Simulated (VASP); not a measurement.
# RbLuO2 (R-3m) in VASP: single point with PBEsol

Aim: the single point of RbLuO2 with PBEsol.

Everything below comes from runs of VASP 6.6.1. Logs are shortened: lines on timing, memory, paths and dates and some standing lists are left out, and cuts for length are marked.

**1. The cell of the first run**

It takes space group R-3m (No. 166, trigonal). Conventional cell: a = 3.384 Å, b = 3.384 Å, c = 19.285 Å, α = 90.00°, β = 90.00°, γ = 120.00°. Rb (site symmetry -3m) has 6 O at 2.86 Å and 6 Rb at 3.38 Å and 6 Lu at 3.76 Å within 3.8 Å. Lu (site symmetry -3m) has 6 O at 2.25 Å within 3.0 Å. Within 3.0 Å of O (site symmetry 3m) lie 3 Lu at 2.25 Å and 3 Rb at 2.86 Å and 3 O at 2.98 Å.

**2. Single point, PBEsol**

Input file INCAR:

```
PREC = Accurate
ENCUT = 520
EDIFF = 1E-6
ISMEAR = 0
SIGMA = 0.05
LREAL = F
LASPH = T
NELM = 60
ALGO = Normal
ISIF = 2
LWAVE = F
LCHARG = T
GGA = PS
LELF = T
LVHAR = T
NBANDS = 31
```

Input file KPOINTS:

```
Automatic mesh
0
Gamma
  12 12 12
```

Input file POSCAR:

```
RbLuO2
1.0
    1.6922230868      0.9770054547      6.4284218153
   -1.6922230868      0.9770054547      6.4284218153
    0.0000000000     -1.9540109094      6.4284218153
Rb Lu O
1 1 2
Direct
    0.5000000000      0.5000000000      0.5000000000
    0.0000000000      0.0000000000      0.0000000000
    0.2749872757      0.2749872757      0.2749872757
    0.7250127243      0.7250127243      0.7250127243
```

Potentials or basis: VASP PAW PBE potentials, release 64 (Rb_sv, Lu, O).

Started as:

```sh
cat potpaw_PBE.64/Rb_sv/POTCAR potpaw_PBE.64/Lu/POTCAR potpaw_PBE.64/O/POTCAR > POTCAR
mpirun -np 1 vasp_std > vasp.out
```

OUTCAR:

```text
PREC = Accurate
   ENCUT = 520
   EDIFF = 1E-6
   ISMEAR = 0
   LREAL = F
   LASPH = T
   NELM = 60
   ISIF = 2
   GGA = PS

 ion  position               nearest neighbor table
   1  0.500  0.500  0.500-   3 2.86   3 2.86   4 2.86   4 2.86   3 2.86   4 2.86   2 3.76   2 3.76
                             2 3.76   2 3.76   2 3.76   2 3.76
   2  0.000  0.000  0.000-   4 2.25   4 2.25   3 2.25   3 2.25   4 2.25   3 2.25   1 3.76   1 3.76
                             1 3.76   1 3.76   1 3.76   1 3.76
   3  0.275  0.275  0.275-   2 2.25   2 2.25   2 2.25   1 2.86   1 2.86   1 2.86
   4  0.725  0.725  0.725-   2 2.25   2 2.25   2 2.25   1 2.86   1 2.86   1 2.86

  LATTYP: Found a trigonal (rhomboedric) cell.
 ALAT       =     6.7188366307
 COS(alpha) =     0.8731305478

  Lattice vectors:

 A1 = (   1.6922230868,   0.9770054547,   6.4284218153)
 A2 = (  -1.6922230868,   0.9770054547,   6.4284218153)
 A3 = (   0.0000000000,  -1.9540109094,   6.4284218153)

Analysis of symmetry for initial positions (statically):
=====================================================================
 Subroutine PRICEL returns:
 Original cell was already a primitive cell.

 Routine SETGRP: Setting up the symmetry group for a
 trigonal (rhombohedral) supercell.

 Subroutine GETGRP returns: Found 12 space group operations
 (whereof 12 operations were pure point group operations)
 out of a pool of 12 trial point group operations.

The static configuration has the point symmetry D_3d.

Analysis of symmetry for dynamics (positions and initial velocities):
=====================================================================
 Subroutine PRICEL returns:
 Original cell was already a primitive cell.

 Routine SETGRP: Setting up the symmetry group for a
 trigonal (rhombohedral) supercell.

 Subroutine GETGRP returns: Found 12 space group operations
 (whereof 12 operations were pure point group operations)
 out of a pool of 12 trial point group operations.

The dynamic configuration has the point symmetry D_3d.

 Subroutine INISYM returns: Found 12 space group operations
 (whereof 12 operations are pure point group operations),
 and found     1 'primitive' translations

----------------------------------------------------------------------------------------

                                     Primitive cell

  volume of cell :      63.7691

  direct lattice vectors                    reciprocal lattice vectors
     1.692223087  0.977005455  6.428421815     0.295469317  0.170589290  0.051853059
    -1.692223087  0.977005455  6.428421815    -0.295469317  0.170589290  0.051853059
     0.000000000 -1.954010909  6.428421815     0.000000000 -0.341178580  0.051853059

  length of vectors
     6.718836631  6.718836631  6.718836631     0.345096454  0.345096454  0.345096454

  position of ions in fractional coordinates (direct lattice)
     0.500000000  0.500000000  0.500000000
     0.000000000  0.000000000  0.000000000
     0.274987276  0.274987276  0.274987276
     0.725012724  0.725012724  0.725012724

  ion indices of the primitive-cell ions
   primitive index   ion index
                 1           1
                 2           2
                 3           3
                 4           4

----------------------------------------------------------------------------------------

 KPOINTS: Automatic mesh

Automatic generation of k-mesh.
 Grid dimensions read from file:
 generate k-points for:   12   12   12

 Generating k-lattice:

  Cartesian coordinates                     Fractional coordinates (reciprocal lattice)
     0.024622443  0.014215774  0.004321088     0.083333333  0.000000000  0.000000000
    -0.024622443  0.014215774  0.004321088     0.000000000  0.083333333  0.000000000
     0.000000000 -0.028431548  0.004321088     0.000000000  0.000000000  0.083333333

  Length of vectors
     0.028758038  0.028758038  0.028758038

  Shift w.r.t. Gamma in fractional coordinates (k-lattice)
     0.000000000  0.000000000  0.000000000

 Subroutine IBZKPT returns following result:
 ===========================================

 Found    189 irreducible k-points:

 Following reciprocal coordinates:
            Coordinates               Weight
  0.000000  0.000000  0.000000      1.000000
  0.083333  0.000000  0.000000      6.000000
  0.166667  0.000000  0.000000      6.000000
  0.250000  0.000000  0.000000      6.000000
  0.333333  0.000000  0.000000      6.000000
  0.416667  0.000000  0.000000      6.000000
[... 16 lines left out ...]
  0.500000  0.166667  0.000000     12.000000
 -0.416667  0.166667 -0.000000     12.000000
 [... further k-points ...]
   k-points           NKPTS =    189   k-points in BZ     NKDIM =    189   number of bands    NBANDS=     31
   number of dos      NEDOS =    301   number of ions     NIONS =      4
   total plane-waves  NPLWV = 125000
   dimension x,y,z NGX =    50 NGY =   50 NGZ =   50
   dimension x,y,z NGXF=   100 NGYF=  100 NGZF=  100
   ions per type =               1   1   2
   NGX,Y,Z   is equivalent  to a cutoff of  12.37, 12.37, 12.37 a.u.
   NGXF,Y,Z  is equivalent  to a cutoff of  24.74, 24.74, 24.74 a.u.
 SYSTEM =  unknown system
   PREC   = accura    normal or accurate (medium, high low for compatibility)
   ISTART =      0    job   : 0-new  1-cont  2-samecut
   ICHARG =      2    charge: 1-file 2-atom 10-const
   ISPIN  =      1    spin polarized calculation?
   LNONCOLLINEAR =      F non collinear calculations
   LSORBIT =      F    spin-orbit coupling
   LASPH  =      T    aspherical Exc in radial PAW
   ENCUT  =  520.0 eV  38.22 Ry    6.18 a.u.  12.49 12.49 12.49*2*pi/ulx,y,z
   NELM   =     60;   NELMIN=  2; NELMDL= -5     # of ELM steps
   EDIFF  = 0.1E-05   stopping-criterion for ELM
   LREAL  =      F    real-space projection
   EDIFFG = 0.1E-04   stopping-criterion for IOM
   NSW    =      0    number of steps for IOM
   IBRION =     -1    ionic relax: 0-MD 1-quasi-New 2-CG
   NFREE  =      0    steps in history (QN), initial steepest desc. (CG)
   ISIF   =      2    stress and relaxation
   ISYM   =      2    0-nonsym 1-usesym 2-fastsym
   POTIM  = 0.5000    time-step for ionic-motion
   TEBEG  =    0.0;   TEEND  =   0.0 temperature during run
   PSTRESS=    0.0 pullay stress
   NELECT =      46.0000    total number of electrons
   NUPDOWN=      -1.0000    fix difference up-down
   EMIN   =  10.00;   EMAX   =-10.00  energy-range for DOS
   EFERMI =   0.00;   METHOD = LEGACY
   ISMEAR =     0;   SIGMA  =   0.05  broadening in eV -4-tet -1-fermi 0-gaus
   EFERMI_NEDOS =   21; number of points for ismear=-14 and -15
   IALGO  =     38    algorithm
   IMIX   =      4    mixing-type and parameters
     AMIX     =   0.40;   BMIX     =  1.00
     AMIX_MAG =   1.60;   BMIX_MAG =  1.00
  volume/ion in A,a.u.               =      15.94       107.58
  Fermi-wavevector in a.u.,A,eV,Ry     =   1.468219  2.774531 29.329612  2.155666
  Thomas-Fermi vector in A             =   2.583743
   LORBIT       =      0    0 simple, 1 ext, 2 COOP (PROOUT), +10 PAW based schemes
   GGA     = PS    functional components
   LHFCALC =     F    Hartree Fock is set to
   AEXX    =    0.0000 exact exchange contribution
   IVDW    =     0    specifies the selected vdW correction
   LEPSILON=     F    determine dielectric tensor
   LRPA    =     F    only Hartree local field effects (RPA)
 non-spin polarized calculation
 Gauss-broadening in eV      SIGMA  =   0.05
  energy-cutoff  :      520.00
  volume of cell :       63.77
 maximum number of plane-waves:      1733
 NGX is ok and might be reduce to    50
   NGX = 25   NGY = 25   NGZ = 25

 number of electron      45.9999999 magnetization

 Free energy of the ion-electron system (eV)
  ---------------------------------------------------
  ext. energy  EPLUGINS =         0.00000000
  ---------------------------------------------------
  free energy    TOTEN  =       -27.34991663 eV

  energy without entropy =      -27.34991663  energy(sigma->0) =      -27.34991663

 E-fermi :   1.6636     XC(G=0): -10.8715

 val. band max:        1.4153786788   @ k =   0.0000   0.0000   0.0000
 cond. band min:       4.6235556826   @ k =   0.5000   0.5000   0.0000
 fundamental gap:      3.2081770037
 Fermi energy:         1.6636115000

 k-point     1 :       0.0000    0.0000    0.0000
  band No.  band energies     occupation
      1     -51.7944      2.00000
      2     -24.6061      2.00000
      3     -22.8924      2.00000
      4     -22.3013      2.00000
      5     -22.3013      2.00000
      6     -14.8710      2.00000
[... 23 lines left out ...]
     30       9.7952      0.00000
     31       9.7952      0.00000

 k-point     2 :       0.0833    0.0000    0.0000
  band No.  band energies     occupation
      1     -51.7923      2.00000
      2     -24.5843      2.00000
      3     -22.8775      2.00000
      4     -22.3608      2.00000
      5     -22.3109      2.00000
      6     -14.7950      2.00000
[... 23 lines left out ...]
     30      10.0001      0.00000
     31      10.4090      0.00000

 k-point     3 :       0.1667    0.0000    0.0000
  band No.  band energies     occupation
      1     -51.7865      2.00000
      2     -24.5240      2.00000
      3     -22.8374      2.00000
      4     -22.5167      2.00000
      5     -22.3368      2.00000
      6     -14.5980      2.00000
[... 23 lines left out ...]
     30      10.3729      0.00000
     31      10.6086      0.00000

 k-point     4 :       0.2500    0.0000    0.0000
  band No.  band energies     occupation
      1     -51.7786      2.00000
      2     -24.4397      2.00000
      3     -22.7946      2.00000
      4     -22.7044      2.00000
      5     -22.3720      2.00000
      6     -14.3963      2.00000
[... 23 lines left out ...]
     30      10.0364      0.00000
     31      11.4171      0.00000

 k-point     5 :       0.3333    0.0000    0.0000
  band No.  band energies     occupation
      1     -51.7707      2.00000
      2     -24.3528      2.00000
      3     -22.9218      2.00000
      4     -22.7088      2.00000
      5     -22.4068      2.00000
      6     -14.4142      2.00000
[... 23 lines left out ...]
     30      10.5282      0.00000
     31      11.6510      0.00000
[... 542 lines left out ...]
     30       9.7327      0.00000
     31      11.5412      0.00000

 k-point    22 :       0.4167    0.1667    0.0000
  band No.  band energies     occupation
      1     -51.7678      2.00000
      2     -24.3204      2.00000
      3     -22.9058      2.00000
      4     -22.7033      2.00000
      5     -22.4992      2.00000
      6     -14.2561      2.00000
[... 23 lines left out ...]
     30      10.0422      0.00000
     31      11.7414      0.00000

 k-point    23 :       0.5000    0.1667    0.0000
  band No.  band energies     occupation
      1     -51.7628      2.00000
      2     -24.2631      2.00000
      3     -22.9939      2.00000
      4     -22.6625      2.00000
      5     -22.5557      2.00000
      6     -14.3425      2.00000
[... 23 lines left out ...]
     30      10.7204      0.00000
     31      11.5474      0.00000

 k-point    24 :      -0.4167    0.1667   -0.0000
  band No.  band energies     occupation
      1     -51.7610      2.00000
      2     -24.2418      2.00000
      3     -23.0250      2.00000
      4     -22.6434      2.00000
      5     -22.5810      2.00000
      6     -14.3736      2.00000
[... 23 lines left out ...]
     30      10.9334      0.00000
     31      11.5322      0.00000

 [... further k-points ...]

------------------------ aborting loop because EDIFF is reached ----------------------------------------

  FORCE on cell =-STRESS in cart. coord.  units (eV):
  Direction    XX          YY          ZZ          XY          YZ          ZX
  --------------------------------------------------------------------------------------
  -------------------------------------------------------------------------------------
  Total        0.2685285      0.2685285      0.1887398      0.0000000      0.0000000      0.0000000
  in kB        6.7466898      6.7466898      4.7420263      0.0000000      0.0000000      0.0000000
  external PRESSURE =       6.0784686 kB  Pullay stress =       0.0000000 kB

 VOLUME and BASIS-vectors are now :
 -----------------------------------------------------------------------------
  energy-cutoff  :      520.00
  volume of cell :       63.77
      direct lattice vectors                 reciprocal lattice vectors
     1.692223087  0.977005455  6.428421815     0.295469317  0.170589290  0.051853059
    -1.692223087  0.977005455  6.428421815    -0.295469317  0.170589290  0.051853059
     0.000000000 -1.954010909  6.428421815     0.000000000 -0.341178580  0.051853059

 POSITION                                       TOTAL-FORCE (eV/Angst)
 -----------------------------------------------------------------------------------
      0.00000      0.00000      9.64263         0.000000     -0.000000      0.000000
      0.00000      0.00000      0.00000        -0.000000     -0.000000     -0.000000
      0.00000      0.00000      5.30320         0.000000      0.000000     -0.054818
      0.00000      0.00000     13.98206         0.000000     -0.000000      0.054818
 -----------------------------------------------------------------------------------
    total drift:                                0.000000      0.000000     -0.000000

  FREE ENERGIE OF THE ION-ELECTRON SYSTEM (eV)
  ---------------------------------------------------
  free  energy   TOTEN  =       -27.3499166324 eV

  energy  without entropy=      -27.3499166324  energy(sigma->0) =      -27.34991663
```

Run time: 13 min. Hardware: 1 thread of Intel Xeon Platinum 8488C (Sapphire Rapids), shared host; peak memory 0.65 GiB.

Results:

* Free energy: -27.3499 eV
* Pressure: 0.6 GPa
* Largest force: 0.055 eV/Å
* Band gap on the k mesh: 3.21 eV (least direct gap 3.44 eV)

Forces on the atoms (eV/Å):
```
Rb   0.000  0.000  0.000
Lu   0.000  0.000  0.000
O    0.000  0.000 -0.055
O    0.000  0.000  0.055
```

Stress tensor (GPa, compression positive):
```
0.67 0.00 0.00
0.00 0.67 0.00
0.00 0.00 0.47
```

Caveat: the PAW data sets were made with another functional, which shifts forces and pressure a little; spin-orbit coupling is left out, which moves the levels of the heavy elements.
